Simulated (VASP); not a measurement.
# BiP (Fm-3m): band edges, masses and strain

Wanted: where the band edges of BiP lie, how heavy the carriers are and how strain moves the gap. The cell is generated by rule, not measured, and may not be a known phase.

Method: LDA; plane waves and PAW (Bi_d, P), in the first sound run; inputs show where later runs differ, in VASP 6.6.1.

Most raw output is cut from this account.

The structure was built from a prototype and need not be the compound's stable phase.

### 1. Starting point

The structure is cubic, space group Fm-3m (No. 225). The conventional cell has a = 5.860 Å, b = 5.860 Å, c = 5.860 Å, α = 90.00°, β = 90.00°, γ = 90.00°. Nearest to Bi lie 6 P at 2.93 Å. Nearest to P lie 6 Bi at 2.93 Å. Farther neighbours are not listed.

As a file:

```xyz
2
Lattice="0.0000 2.9300 2.9300 2.9300 0.0000 2.9300 2.9300 2.9300 0.0000" Properties=species:S:1:pos:R:3 pbc="T T T"
Bi    0.0000    0.0000    0.0000
P     2.9300    2.9300    2.9300
```

### 2. Relaxation of the atoms

The cell is kept as given; the atoms are relaxed first, so that no residual force shifts the band edges.

INCAR

```
SYSTEM = BiP
PREC = Accurate
ENCUT = 400
EDIFF = 1E-06
NELM = 100
ISMEAR = 0
SIGMA = 0.02
LREAL = .FALSE.
ALGO = Normal
GGA = CA
NBANDS = 16
LORBIT = 11
LWAVE = .FALSE.
LCHARG = .FALSE.
KPAR = 4
IBRION = 2
NSW = 40
ISIF = 2
EDIFFG = -0.005
```

POSCAR

```
BiP
1.0
    0.0000000000      2.9300000000      2.9300000000
    2.9300000000      0.0000000000      2.9300000000
    2.9300000000      2.9300000000      0.0000000000
Bi P
1 1
Direct
    0.0000000000      0.0000000000      0.0000000000
    0.5000000000      0.5000000000      0.5000000000
```

KPOINTS

```
Automatic mesh
0
Gamma
8 8 8
0 0 0
```

PAW data sets: Bi_d and P (LDA family, release 64).

Run with:

```
$ mpirun -np 4 vasp_std
```

The job ended after 3.8 s (4 MPI ranks of Intel Xeon 6975P-C (Granite Rapids), shared host; peak memory 0.52 GiB).

The gap is read on the k-mesh alone, so it is an upper bound where the band edges lie off the mesh. The run keeps the 48 symmetry operations of its start, so it cannot find a distortion of lower symmetry.

The forces vanish from the start, and no atom moves.

Numbers from this step:

```yaml
scf_cycles: 12
electrons: 20
bands: 16
irreducible_k_points: 29
symmetry_operations: 48
free_energy_toten: -10.36 eV
fermi_energy: 6.939 eV
pressure: -4.560 GPa
metallic: no
valence_top_at_k: -0.25, 0.125, 0
conduction_bottom_at_k: 0.5, 0, 0
least_direct_gap_at_k: 0.5, 0, 0
gap_on_the_k_mesh: 0.08040 eV
least_direct_gap_on_the_k_mesh: 0.08380 eV
```

### 3. Bands on a dense mesh

A dense even mesh and a path are solved together, since either alone can miss a band edge.

INCAR: that of step 2 with these lines changed.

```diff
@@ -10,3 +10,3 @@
 GGA = CA
-NBANDS = 16
+NBANDS = 22
 LORBIT = 11
@@ -15,5 +15,2 @@
 KPAR = 4
-IBRION = 2
-NSW = 40
 ISIF = 2
-EDIFFG = -0.005
```

POSCAR is that of step 2.

KPOINTS

```
Automatic mesh
0
Gamma
12 12 12
0 0 0
```

KPOINTS_OPT

```
Line mode
24
Line-mode
Reciprocal
  0.00000000   0.00000000   0.00000000 GAMMA
  0.50000000   0.00000000   0.50000000 X

  0.50000000   0.00000000   0.50000000 X
  0.50000000   0.25000000   0.75000000 W

  0.50000000   0.25000000   0.75000000 W
  0.37500000   0.37500000   0.75000000 K

  0.37500000   0.37500000   0.75000000 K
  0.00000000   0.00000000   0.00000000 GAMMA

  0.00000000   0.00000000   0.00000000 GAMMA
  0.50000000   0.50000000   0.50000000 L

  0.50000000   0.50000000   0.50000000 L
  0.62500000   0.25000000   0.62500000 U

  0.62500000   0.25000000   0.62500000 U
  0.50000000   0.25000000   0.75000000 W

  0.50000000   0.25000000   0.75000000 W
  0.50000000   0.50000000   0.50000000 L

  0.50000000   0.50000000   0.50000000 L
  0.37500000   0.37500000   0.75000000 K

  0.62500000   0.25000000   0.62500000 U
  0.50000000   0.00000000   0.50000000 X
```

Run with:

```
$ mpirun -np 4 vasp_std
```

The job ended after 21 s (4 MPI ranks; peak memory 0.77 GiB; 78 s of CPU time).

Numbers from this step:

```
bands                : 22
irreducible k-points : 72
Fermi energy         : 6.935 eV
pressure             : -4.606 GPa
metallic             : yes
```

Electronic bands along the path, in eV, zero at the Fermi level; # counts the bands kept:

```
          point      #1     #2     #3     #4    #5    #6    #7    #8
              Γ   -5.68  -1.67  -1.67  -1.67  3.87  3.87  3.87  5.60
0.52 of the way   -7.52  -2.86  -2.86  -2.30  2.62  3.49  4.42  4.42
              X   -8.31  -5.87  -3.63  -3.63  2.64  5.52  5.52  6.73
0.48 of the way   -8.87  -5.65  -4.06  -2.52  3.38  3.60  5.84  6.30
              W   -9.53  -4.96  -4.96  -0.23  0.78  5.04  5.04  7.11
0.48 of the way   -9.48  -5.27  -4.25  -1.31  1.87  4.33  5.65  5.99
              K   -9.44  -5.39  -3.02  -2.79  3.42  3.49  5.01  5.90
0.52 of the way   -8.00  -3.13  -0.69  -0.01  0.58  0.61  3.96  6.15
              Γ   -5.68  -1.67  -1.67  -1.67  3.87  3.87  3.87  5.60
0.48 of the way   -7.59  -1.48  -1.48  -0.89  1.85  1.89  1.89  5.88
              L  -10.31  -0.83  -0.83  -0.04  0.04  0.04  0.08  8.79
0.48 of the way  -10.07  -3.52  -2.02  -1.71  1.60  1.78  3.54  6.92
              U   -9.44  -5.39  -3.02  -2.79  3.42  3.49  5.01  5.90
0.48 of the way   -9.47  -5.29  -4.16  -1.44  2.01  4.27  5.69  5.87
              W   -9.53  -4.96  -4.96  -0.23  0.78  5.04  5.04  7.11
0.48 of the way   -9.95  -3.68  -3.63  -0.39  0.38  3.51  4.04  6.86
              L  -10.31  -0.83  -0.83  -0.04  0.04  0.04  0.08  8.79
0.48 of the way  -10.07  -3.52  -2.02  -1.71  1.60  1.78  3.54  6.92
              K   -9.44  -5.39  -3.02  -2.79  3.42  3.49  5.01  5.90
      jump to U   -9.44  -5.39  -3.02  -2.79  3.42  3.49  5.01  5.90
0.52 of the way   -8.65  -5.76  -3.49  -3.40  3.03  4.89  5.12  6.51
              X   -8.31  -5.87  -3.63  -3.63  2.64  5.52  5.52  6.73
```

Of the projections kept (Bi, P), the largest for each band there; the rest of the weight can lie on other orbitals:

```
point      #1       #2       #3       #4       #5       #6       #7       #8
    Γ  P 0.53   P 0.60   P 0.60   P 0.60  Bi 0.75  Bi 0.75  Bi 0.75  Bi 1.00
    X  P 0.63  Bi 0.60  Bi 0.52  Bi 0.52  Bi 1.00  Bi 0.57  Bi 0.57   P 0.65
    W  P 0.93  Bi 0.58  Bi 0.58   P 0.81  Bi 0.87   P 0.74   P 0.74  Bi 0.75
    K  P 0.81  Bi 0.59  Bi 0.51  Bi 0.53   P 0.60  Bi 0.62  Bi 0.88   P 0.68
    Γ  P 0.53   P 0.60   P 0.60   P 0.60  Bi 0.75  Bi 0.75  Bi 0.75  Bi 1.00
    L  P 0.87   P 0.90   P 0.90  Bi 0.62  Bi 1.00  Bi 1.00   P 0.58   P 0.72
```

At -4.6 GPa the cell is away from the equilibrium volume of this level: left free, it would shrink.

### 4. Bands with spin-orbit coupling

This step: LDA, spin-orbit coupling; plane waves and PAW (Bi_d, P); invented cell (VASP 6.6.1).

Spin-orbit coupling can split and shift the band edges, more so for heavy elements, so the bands are solved again with spinors.

INCAR: that of step 3 with these lines changed.

```diff
@@ -10,3 +10,8 @@
 GGA = CA
-NBANDS = 22
+LNONCOLLINEAR = .TRUE.
+MAGMOM = 0 0 0 0 0 0
+NBANDS = 32
+GGA_COMPAT = .FALSE.
+LASPH = .TRUE.
+LSORBIT = .TRUE.
 LORBIT = 11
```

POSCAR is that of step 3.

KPOINTS

```
Automatic mesh
0
Gamma
8 8 8
0 0 0
```

KPOINTS_OPT: that of step 3 with these lines changed.

```diff
@@ -1,3 +1,3 @@
 Line mode
-24
+16
 Line-mode
```

Run with:

```
$ mpirun -np 4 vasp_ncl
```

Elapsed: 44 s, on 4 MPI ranks; peak memory 1 GiB; 2.9 min of CPU time.

VASP adds spin-orbit coupling inside the spheres on scalar-relativistic partial waves, which describe the 6p1/2 states imperfectly, so such gaps can be off by a tenth of an eV or more.

Numbers from this step:

| Quantity | Value |
| --- | --- |
| SCF cycles | 13 |
| bands | 32 |
| irreducible k-points | 29 |
| free energy (TOTEN) | -11.08 eV |
| Fermi energy | 6.781 eV |
| pressure | -4.391 GPa |
| metallic | no |
| least gap on mesh and path | 0.04500 eV |
| least direct gap on mesh and path | 0.1635 eV |
| valence top at k | 0.175, 0.175, 0.35 |
| conduction bottom at k | 0.5, 0.4667, 0.5333 |
| least direct gap at k | 0.175, 0.175, 0.35 |

The spin moment in the PAW sphere vanishes on all atoms.

On-site spin-orbit energy by atom:

```
atom  on-site spin-orbit energy (eV)
 Bi1                           -1.54
  P2                            0.00
```

Electronic bands along the path, in eV, zero at the valence-band top; v1 is the highest filled band, c1 the lowest empty one:

```
          point     v4     v3     v2     v1    c1    c2    c3    c4
              Γ  -1.35  -1.35  -1.35  -1.35  2.68  2.68  4.72  4.72
0.53 of the way  -2.53  -2.53  -2.21  -2.21  2.57  2.57  3.59  3.59
              X  -3.79  -3.79  -3.26  -3.26  2.79  2.79  4.72  4.72
0.47 of the way  -3.97  -3.97  -2.43  -2.43  3.44  3.44  3.57  3.57
              W  -4.62  -4.62  -0.15  -0.15  0.80  0.80  5.07  5.07
0.47 of the way  -4.14  -4.14  -1.18  -1.18  1.83  1.83  4.45  4.45
              K  -3.07  -3.07  -2.54  -2.54  3.07  3.07  3.84  3.84
0.47 of the way  -0.63  -0.63  -0.25  -0.25  0.18  0.18  1.27  1.27
              Γ  -1.35  -1.35  -1.35  -1.35  2.68  2.68  4.72  4.72
0.53 of the way  -1.16  -1.16  -0.66  -0.66  0.93  0.93  2.09  2.09
              L  -0.76  -0.76  -0.76  -0.76  0.20  0.20  0.55  0.55
0.47 of the way  -1.99  -1.99  -1.47  -1.47  1.28  1.28  2.12  2.12
              U  -3.07  -3.07  -2.54  -2.54  3.07  3.07  3.84  3.84
0.47 of the way  -4.02  -4.02  -1.38  -1.38  2.02  2.02  4.36  4.36
              W  -4.62  -4.62  -0.15  -0.15  0.80  0.80  5.07  5.07
0.47 of the way  -3.38  -3.38  -0.30  -0.30  0.42  0.42  3.59  3.59
              L  -0.76  -0.76  -0.76  -0.76  0.20  0.20  0.55  0.55
0.47 of the way  -1.99  -1.99  -1.47  -1.47  1.28  1.28  2.12  2.12
              K  -3.07  -3.07  -2.54  -2.54  3.07  3.07  3.84  3.84
      jump to U  -3.07  -3.07  -2.54  -2.54  3.07  3.07  3.84  3.84
0.47 of the way  -3.56  -3.56  -3.04  -3.04  3.24  3.24  4.22  4.22
              X  -3.79  -3.79  -3.26  -3.26  2.79  2.79  4.72  4.72
```

Of the projections kept (Bi, P), the largest for each band there; the rest of the weight can lie on other orbitals:

```
point       v4       v3      v2      v1       c1       c2       c3       c4
    Γ   P 0.68   P 0.68  P 0.68  P 0.68  Bi 0.60  Bi 0.60  Bi 0.81  Bi 0.81
    X  Bi 0.55  Bi 0.55  P 0.53  P 0.53  Bi 1.00  Bi 1.00  Bi 0.52  Bi 0.52
    W  Bi 0.54  Bi 0.54  P 0.81  P 0.81  Bi 0.85  Bi 0.85   P 0.71   P 0.71
    K  Bi 0.54  Bi 0.54  P 0.51  P 0.51  Bi 0.50  Bi 0.50  Bi 0.52  Bi 0.52
    Γ   P 0.68   P 0.68  P 0.68  P 0.68  Bi 0.60  Bi 0.60  Bi 0.81  Bi 0.81
    L   P 0.90   P 0.90  P 0.90  P 0.90   P 0.58   P 0.58  Bi 0.75  Bi 0.75
```

### 5. Orbitals for bands with HSE06

This step: PBE; plane waves and PAW (Bi_d, P); invented cell (VASP 6.6.1).

The hybrid starts from PBE orbitals, which saves many expensive cycles.

INCAR

```
SYSTEM = BiP
PREC = Accurate
ENCUT = 400
EDIFF = 1E-05
NELM = 100
ISMEAR = 0
SIGMA = 0.02
LREAL = .FALSE.
ALGO = Normal
GGA = PE
NBANDS = 16
LORBIT = 11
LWAVE = .TRUE.
LCHARG = .FALSE.
KPAR = 4
```

POSCAR is that of step 4.

KPOINTS

```
Automatic mesh
0
Gamma
4 4 4
0 0 0
```

Run with:

```
$ mpirun -np 4 vasp_std
```

Elapsed: 1.6 s, on 4 MPI ranks; peak memory 0.55 GiB.

The PAW data sets were made with LDA, a small mismatch for this functional.

This step gave:

| Quantity | Value |
| --- | --- |
| SCF cycles | 11 |
| bands | 16 |
| irreducible k-points | 8 |
| free energy (TOTEN) | -9.010 eV |
| energy at zero smearing | -9.010 eV |
| Fermi energy | 7.223 eV |
| pressure | -0.7976 GPa |
| valence top at k | 0.5, 0, 0 |
| conduction bottom at k | 0.5, 0, 0 |
| least direct gap at k | 0.5, 0, 0 |
| gap on the k-mesh | 0.04040 eV |
| least direct gap on the k-mesh | 0.04040 eV |

### 6. Bands with HSE06

This step: HSE06; plane waves and PAW (Bi_d, P); invented cell (VASP 6.6.1).

A quarter of screened exact exchange corrects much of the semilocal gap error; its cost forces a coarser mesh.

INCAR

```
SYSTEM = BiP
PREC = Accurate
ENCUT = 400
EDIFF = 1E-06
NELM = 100
ISMEAR = 0
SIGMA = 0.02
LREAL = .FALSE.
ALGO = Normal
LHFCALC = .TRUE.
AEXX = 0.25
GGA = PE
HFSCREEN = 0.2
LASPH = .TRUE.
NBANDS = 16
PRECFOCK = Fast
LORBIT = 11
LWAVE = .FALSE.
LCHARG = .FALSE.
KPAR = 4
ISIF = 2
```

POSCAR is that of step 5.

KPOINTS is that of step 5.

KPOINTS_OPT: that of step 4 with these lines changed.

```diff
@@ -1,3 +1,3 @@
 Line mode
-16
+8
 Line-mode
```

The WAVECAR or CHGCAR of an earlier step is read.

Run with:

```
$ mpirun -np 4 vasp_std
```

It took 2 min on 4 MPI ranks; peak memory 0.98 GiB; 7.8 min of CPU time.

The k-mesh is coarse for exact exchange; levels may shift by about 0.1 eV on a finer one.

Numbers from this step:

```
SCF cycles                        : 9
free energy (TOTEN)               : -10.69 eV
Fermi energy                      : 7.203 eV
pressure                          : -2.531 GPa
least gap on mesh and path        : 0.1794 eV
least direct gap on mesh and path : 0.1794 eV
valence top at k                  : 0.5, 0.5, 0.5
conduction bottom at k            : 0.5, 0.5, 0.5
least direct gap at k             : 0.5, 0.5, 0.5
```

The electronic bands at the labelled points (eV, zero at the valence-band top; v1 is the highest filled band, c1 the lowest empty one):

```
          point      v4     v3     v2     v1    c1    c2    c3    c4
              Γ   -6.25  -2.05  -2.05  -2.05  4.48  4.48  4.48  6.03
0.57 of the way   -8.60  -3.53  -3.53  -3.30  3.63  3.67  5.24  5.24
              X   -9.36  -6.74  -4.24  -4.24  2.90  6.32  6.32  7.69
0.43 of the way   -9.94  -6.54  -4.63  -3.17  3.57  4.46  6.58  7.27
              W  -10.93  -5.73  -5.73  -0.42  1.03  5.64  5.64  7.89
0.43 of the way  -10.84  -6.04  -5.03  -1.39  2.01  4.90  6.33  6.83
              K  -10.77  -6.20  -3.54  -3.21  3.89  3.97  5.51  6.71
0.43 of the way   -9.64  -4.20  -1.10  -0.50  0.67  1.03  4.76  7.25
              Γ   -6.25  -2.05  -2.05  -2.05  4.48  4.48  4.48  6.03
0.57 of the way   -9.19  -1.72  -1.72  -0.84  1.66  1.66  1.72  6.81
              L  -11.79  -1.15  -1.15   0.00  0.18  0.18  0.18  9.57
0.43 of the way  -11.57  -3.74  -2.25  -1.79  1.61  1.86  3.62  7.75
              U  -10.77  -6.20  -3.54  -3.21  3.89  3.97  5.51  6.71
0.57 of the way  -10.84  -6.04  -5.03  -1.39  2.01  4.90  6.33  6.83
              W  -10.93  -5.73  -5.73  -0.42  1.03  5.64  5.64  7.89
0.43 of the way  -11.32  -4.53  -4.46  -0.57  0.64  4.39  4.94  7.33
              L  -11.79  -1.15  -1.15   0.00  0.18  0.18  0.18  9.57
0.57 of the way  -11.42  -4.63  -2.66  -2.23  2.26  2.52  4.76  7.07
              K  -10.77  -6.20  -3.54  -3.21  3.89  3.97  5.51  6.71
      jump to U  -10.77  -6.20  -3.54  -3.21  3.89  3.97  5.51  6.71
0.43 of the way   -9.93  -6.57  -4.00  -3.84  3.49  5.31  5.69  7.33
              X   -9.36  -6.74  -4.24  -4.24  2.90  6.32  6.32  7.69
```

Of the projections kept (Bi, P), the largest for each band there; the rest of the weight can lie on other orbitals:

```
point       v4       v3       v2       v1       c1       c2       c3       c4
    Γ  Bi 0.50   P 0.61   P 0.61   P 0.61  Bi 0.76  Bi 0.76  Bi 0.76  Bi 1.00
    X   P 0.55  Bi 0.59  Bi 0.52  Bi 0.52  Bi 1.00  Bi 0.58  Bi 0.58   P 0.64
    W   P 0.93  Bi 0.57  Bi 0.57   P 0.79  Bi 0.87   P 0.74   P 0.74  Bi 0.73
    K   P 0.73  Bi 0.58  Bi 0.50  Bi 0.53   P 0.59  Bi 0.64  Bi 0.86   P 0.68
    Γ  Bi 0.50   P 0.61   P 0.61   P 0.61  Bi 0.76  Bi 0.76  Bi 0.76  Bi 1.00
    L   P 0.87   P 0.89   P 0.89   P 0.55  Bi 1.00  Bi 1.00  Bi 0.62   P 0.73
```

### 7. What came out

```yaml
gap_lda: none
gap_with_spin_orbit_coupling: 0.0450 eV
gap_hse06_without_spin_orbit_coupling: 0.179 eV
```

**Reading.** At this level the bands overlap or touch. HSE06, on a coarser mesh, gives 0.18 eV, a gap that the semilocal functional misses. Masses were not obtained, since there is no gap at this level. The strain response was not obtained, since there is no gap at this level.

[Lines on the potential files, build, host, timing and source positions are cut from VASP's logs without a mark.]

[Logs are printed without paths, hosts, clocks, repeated set-up lines and the standing remarks that a program may print on its own settings, such as how far it seeks lower states.]

[Hosts, paths, dates, database ids (printed as entryN), source tags and the programs' standing remarks are cut or masked in the printed files.]

[In band tables of VASP the shares of atoms and orbitals are scaled to a sum of 1 inside the atoms' spheres.]

[Gaps and slopes under strain along one axis are those of the sampled path and mesh points; where strain splits equal valleys, another of them can be the edge.]
